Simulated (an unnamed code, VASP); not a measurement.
# Cross-check of TlAgBr3 between VASP and the unnamed code, part 2 of 2

One calculation is typed for both programs; each brings its own data sets. How far apart do they land? The cell is generated by rule, not measured, and may not be a known phase. The cell is taken from a series of runs on this material, whose earlier steps may have relaxed, scaled, displaced or heated it; both programs get it as it stands.

VASP 6.6.1 and the unnamed code.

So far: Starting point; VASP: relaxation of cell and atoms, LDA.

The structure was built from a prototype and need not be the compound's stable phase.

### Step 3. The unnamed code: relaxation of cell and atoms, LDA

Level of this step: the unnamed code beside VASP: Kohn-Sham DFT, plane waves, LDA (unnamed code).

The unnamed code runs on its default PAW (the set named soft_2) files.

The same cell, functional (in two slightly different forms), mesh and smearing now go to the unnamed code, which takes its cutoff from its data sets.

Input file input.yaml:

```yaml
crystal:
  lattice:
    - [5.7222, 0.0, 0.0]
    - [0.0, 5.7222, 0.0]
    - [0.0, 0.0, 5.7222]
  atoms:
    - { symbol: Tl, position: [0.0, 0.0, 0.0] }
    - { symbol: Ag, position: [0.5, 0.5, 0.5] }
    - { symbol: Br, position: [0.5, 0.5, 0.0] }
    - { symbol: Br, position: [0.5, 0.0, 0.5] }
    - { symbol: Br, position: [0.0, 0.5, 0.5] }
kpoints:
  mp_grid: { grid: [4, 4, 4] }
hamiltonian:
  xc: lda
scf:
  occupations: { method: fermi_dirac, width: 0.02 }
relax:
  f_tol: 0.01
  max_steps: 80
  cell: {}
```

Command:

```console
> dft run input.yaml --threads 4 --pin off --max-ram 9216MiB --backend cpu --events-out ev --progress --plain --runs-dir out
```

Numbers of over 12 decimals in the logs are rounded to 6 here.

What it wrote:

```text
Engine: dft, x86_64-unknown-linux-gnu
Pseudopotentials: kind: paw
Pseudopotential: Tl, paw, valence charge 13, recommended cutoff 420 eV (normal), Tl.paw
Pseudopotential: Ag, paw, valence charge 19, recommended cutoff 420 eV (normal), Ag.paw
Pseudopotential: Br, paw, valence charge 7, recommended cutoff 420 eV (normal), Br.paw
Functional definition: SPW92
  exchange = slater_x
  correlation = pw_c
Crystal: 5 atoms, lattice volume = 187.365 Å³
Basis set: ecut = 420 eV, 3743 PW (Γ)
Bands: 32, of which v1, the nominal top of the filled ones, is band 27 counted from 1 (26 counted from 0)
Symmetry: 48 space group operations
Space group: Pm-3m (ITA 221), of the structure as read, at distance tolerance 5.7e-5 Å
k-points: 10 of 64
Non-local potential: Tl, projectors of the file, l = 0: 2, l = 1: 2, l = 2: 2, l = 3: 1
Non-local potential: Ag, projectors of the file, l = 0: 3, l = 1: 2, l = 2: 2, l = 3: 1
Non-local potential: Br, projectors of the file, l = 0: 2, l = 1: 2, l = 2: 2
PAW form: soft (Blöchl's): semilocal exchange-correlation on the pseudo side does not see the compensation charge
PAW frozen core: Tl, regenerated for the run's functional, and the local potential with it (the file was generated under x = pbe(κ = 0.804, μ = 0.219515), c = pbe(β = 0.066725))
PAW frozen core: Ag, regenerated for the run's functional, and the local potential with it (the file was generated under x = pbe(κ = 0.804, μ = 0.219515), c = pbe(β = 0.066725))
PAW frozen core: Br, regenerated for the run's functional, and the local potential with it (the file was generated under x = pbe(κ = 0.804, μ = 0.219515), c = pbe(β = 0.066725))
PAW one-centre angular grid: Tl, 590 points (default); XC on 64 Gauss nodes
PAW one-centre angular grid: Ag, 590 points (default); XC on 64 Gauss nodes
PAW one-centre angular grid: Br, 110 points (default); XC on 64 Gauss nodes
Initial density: superposition of atomic densities (neutral atoms: chi_scale 0, normalization atom), corrected by the library's trained network
Initial wavefunctions: pseudopotential atomic-orbital guess
Functional: x = slater, c = lda
SCF iter   1: F=—  HF=-26687.070939 eV  |F-HF|=—  |Δ(HF+E_count)|=         —  Δρ=5.27e-3  dr2=5.16e-2  ethr=1.77e-3  ⟨swp⟩=7.9  Hψ=1422  notcnv=0
preconditioner: auto → LDOS  [insulator: Δε(μ)=0.210 eV  Ē_g=9.472 eV  σ=0.020 eV  W_gap=0.75  n_scr=32 (ndim 8)  ℏωp=18.2 eV  f_vac=0.066  D(μ)=3.56/eV (n_scr^D=18)  ε∞_Penn≈4.7  β→1.0]
SCF iter   2: F=—  HF=-26687.060648 eV  |F-HF|=—  |Δ(HF+E_count)|=   1.03e-2  Δρ=2.13e-3  dr2=7.81e-3  ethr=9.74e-5  ⟨swp⟩=2.7  Hψ=711  notcnv=0  defer=13
SCF iter   3: F=—  HF=-26687.058559 eV  |F-HF|=—  |Δ(HF+E_count)|=   2.09e-3  Δρ=1.31e-3  dr2=3.73e-3  ethr=1.47e-5  ⟨swp⟩=2.1  Hψ=610  notcnv=0  defer=13
SCF iter   4: F=—  HF=-26687.057936 eV  |F-HF|=—  |Δ(HF+E_count)|=   6.23e-4  Δρ=8.05e-4  dr2=1.67e-3  ethr=7.05e-6  ⟨swp⟩=2.0  Hψ=367  notcnv=0  defer=13
SCF iter   5: F=—  HF=-26687.057668 eV  |F-HF|=—  |Δ(HF+E_count)|=   2.67e-4  Δρ=3.35e-4  dr2=3.47e-4  ethr=3.15e-6  ⟨swp⟩=2.7  Hψ=549  notcnv=0  defer=13
SCF iter   6: F=—  HF=-26687.057551 eV  |F-HF|=—  |Δ(HF+E_count)|=   1.17e-4  Δρ=8.90e-5  dr2=1.99e-5  ethr=6.55e-7  ⟨swp⟩=2.0  Hψ=450  notcnv=0  defer=13
SCF iter   7: F=—  HF=-26687.057564 eV  |F-HF|=—  |Δ(HF+E_count)|=   1.26e-5  Δρ=1.64e-5  dr2=2.66e-7  ethr=3.76e-8  ⟨swp⟩=2.2  Hψ=466  notcnv=0  defer=13
SCF iter   8: F=-26687.057564 eV  HF=-26687.057564 eV  |F-HF|=2.31e-8  |Δ(HF+E_count)|=   1.57e-8  Δρ=3.47e-6  dr2=2.90e-8  ethr=1.89e-10  ⟨swp⟩=5.0  Hψ=1226  notcnv=0
SCF 1 converged in 8 iterations: F = -26687.057564 eV  dr2 = 2.90e-8
  greatest PAW one-centre occupation: 1.002 electrons in one spin orbital (limit 2), on the Ag atom at site 1 (counted from 0), in its partial waves of l = 0
relax step   1: F+E_penalty+E_count = -26687.05756372 eV  Δ(F+E_penalty+E_count) = +0.000e0 eV  max|allowed force component| = 6.169e-29 eV/Å  Δτ_max = 0.0000 Å  P = -5.963 GPa  Ω = 187.365 Å³  (8 SCF iters, dr2 threshold 1.00e-7 eV, accepted)
[...]
relax step   3: F+E_penalty+E_count = -26688.33118682 eV  Δ(F+E_penalty+E_count) = -3.854e-1 eV  max|allowed force component| = 4.686e-29 eV/Å  Δτ_max = 0.0000 Å  P = +0.158 GPa  Ω = 137.731 Å³  energy of the carried Pulay correction = +6.935e-3 eV  (7 SCF iters, dr2 threshold 5.00e-7 eV, accepted)
[...]
relax step   4: F+E_penalty+E_count = -26688.33128261 eV  Δ(F+E_penalty+E_count) = -9.578e-5 eV  max|allowed force component| = 1.703e-29 eV/Å  Δτ_max = 0.0000 Å  P = -0.060 GPa  Ω = 138.411 Å³  energy of the carried Pulay correction = +6.825e-3 eV  (6 SCF iters, dr2 threshold 6.21e-8 eV, accepted)
[...]
relax step   5: F+E_penalty+E_count = -26688.33134737 eV  Δ(F+E_penalty+E_count) = -6.476e-5 eV  max|allowed force component| = 1.203e-28 eV/Å  Δτ_max = 0.0000 Å  P = -0.002 GPa  Ω = 138.228 Å³  energy of the carried Pulay correction = +6.855e-3 eV  (6 SCF iters, dr2 threshold 8.89e-9 eV, accepted)
[...]
relax step   6: F+E_penalty+E_count = -26688.32579343 eV  Δ(F+E_penalty+E_count) = +5.554e-3 eV  max|allowed force component| = 2.802e-28 eV/Å  Δτ_max = 0.0000 Å  P = -0.017 GPa  Ω = 138.228 Å³  stress off target by 1.68e-2 GPa  SCF on the basis re-selected at this cell (its energy is not comparable with the rows above)  (8 SCF iters)
basis re-selected at this cell: Δ(F+E_penalty+E_count) = +5.554e-3 eV, ΔP = -0.015 GPa vs the last step (what re-selecting the basis moved, of the pressure what is left beyond the Pulay correction that the steps carried, after the strain that the cell walked since its last selection, with what the two solves' SCF thresholds leave and, on support functions, any second-order correction that the steps lacked; it is no measure of the basis error at this ecutwfc). The dense FFT grid was sized anew with the basis: this SCF ran on 36×36×36 points, the steps before it on 40×40×40, so part of this shift can come from that change (see relax.cell in the input reference). [rest of the remark cut]
SCF converged after 8 iterations
Free energy (F): -26688.325793 eV
Harris-Foulkes:  -26688.325793 eV  (|F-HF|=3.64e-12)
Internal energy: -26688.321570 eV  (E = F + TS)
E sigma→0 (E₀):  -26688.323682 eV
Entropy (-TS):   -0.004223 eV (-0.845 meV/atom)
Fermi energy:    5.620275 eV
--- Per-component energies (eV) ---
  E_band       = -490.144354
  E_kinetic    = 1259.772380
  E_local      = -5528.967822  (includes V_loc(G=0)·N_el)
  E_nonlocal   = 625.207286
  E_hartree    = 2282.990571
  E_xc         = -1195.265774
  E_vxc        = -690.793301  (∫ρ·V_xc dr)
  E_paw        = -20118.898072  (= ΣΔE_a)
  E_vpaw       = -721.344368  (= ΣTr[D̂ρ^β])
  E_aug_tail   = 0.000297  (compensation charges beyond the density's cutoff)
  E_ewald      = -4014.363218
  E_core_change = 1.202781  (= ΣΔE_core)
  E_smearing   = -0.004223  (= −TS)
  E_closure    = -0.000000  (closes the sum)
  Σ components = -26688.325793   (vs F -26688.325793, Δ=0.00e0)
--- Forces (eV/Å), atoms counted from 1 ---
  atom   1  Tl     0.00000000    -0.00000000     0.00000000
  atom   2  Ag     0.00000000    -0.00000000     0.00000000
  atom   3  Br     0.00000000     0.00000000     0.00000000
  atom   4  Br     0.00000000     0.00000000    -0.00000000
  atom   5  Br     0.00000000     0.00000000    -0.00000000
  max |Σ_I F_I| component: 3.66e-28 eV/Å
--- Stress (GPa, compression-positive) ---
       -0.016800       0.000000       0.000000
        0.000000      -0.016800       0.000000
        0.000000       0.000000      -0.016800
  P = ⅓ Tr σ = -0.0168 GPa (-0.168 kbar)
--- Relaxed structure (5 steps of the walk, 5 accepted, 1 SCFs on fresh bases) ---
  F+E_penalty+E_count = -26688.32579343 eV   max|allowed force component| = 2.802e-28 eV/Å   (the final SCF, on the basis selected at the relaxed cell)
  cell:  # Å, volume = 138.2275 Å³
    - [5.170488, 0, 0]
    - [0, 5.170488, 0]
    - [0, 0, 5.170488]
  atoms:
    - { symbol: Tl, position: [0, 0, 0] }
    - { symbol: Ag, position: [0.500000, 0.500000, 0.500000] }
    - { symbol: Br, position: [0.500000, 0.500000, 0] }
    - { symbol: Br, position: [0.500000, 0, 0.500000] }
    - { symbol: Br, position: [0, 0.500000, 0.500000] }
```

It took 11 s on 4 threads of Intel Xeon Platinum 8259CL at 2.50GHz (Skylake/Cascade Lake), shared host; peak memory 0.56 GiB.

Reading the cycles: dr2 is the Hartree energy of the density residual (eV), the measure of convergence; HF is the Harris–Foulkes estimate of the energy, which meets the free energy F at convergence.

### Step 4. Comparison

Known differences besides the potentials themselves: the two LDA forms differ slightly; the data sets hold 53 valence electrons in the unnamed code (on its default PAW (the set named soft_2) files) and 45 in VASP; the cutoff is 420 eV in the unnamed code and 600 eV in VASP; VASP's log shows a relativistic correction to its local exchange, the unnamed code's none; the unnamed code adds a Pulay correction to the stress that steers its cell, VASP none. Total energies have different zeros and are not compared.

Compared:

```
                                         quantity  unnamed   VASP  difference
                                      volume (Å³)  138.23  138.43     -0.15 %
edge a after relaxation, in the typed setting (Å)   5.170   5.173     -0.05 %
```

### Step 5. Results

```json
{"difference in volume (relaxation of cell and atoms, LDA)": "-0.15 %"}
```

**Reading.** The difference in volume is -0.15 % (relaxation of cell and atoms, LDA), within the 1.2 % picked in this series as the mark of a large difference, as far as the stopping tolerances let one tell. The data sets hold unlike numbers of valence electrons (53 in the unnamed code and 45 in VASP), so part of the differences may come from the potentials. How closely two codes agree says nothing of how well the functional describes the real material.

[Lines on the potential files, build, host, timing and source positions are cut from VASP's logs without a mark.]

[Logs are printed without paths, hosts, clocks, repeated set-up lines and the standing remarks that a program may print on its own settings, such as how far it seeks lower states.]

[Hosts, paths, dates, database ids (printed as entryN), source tags and the programs' standing remarks are cut or masked in the printed files.]

[VASP runs that did not converge can be left out without a line of their own.]
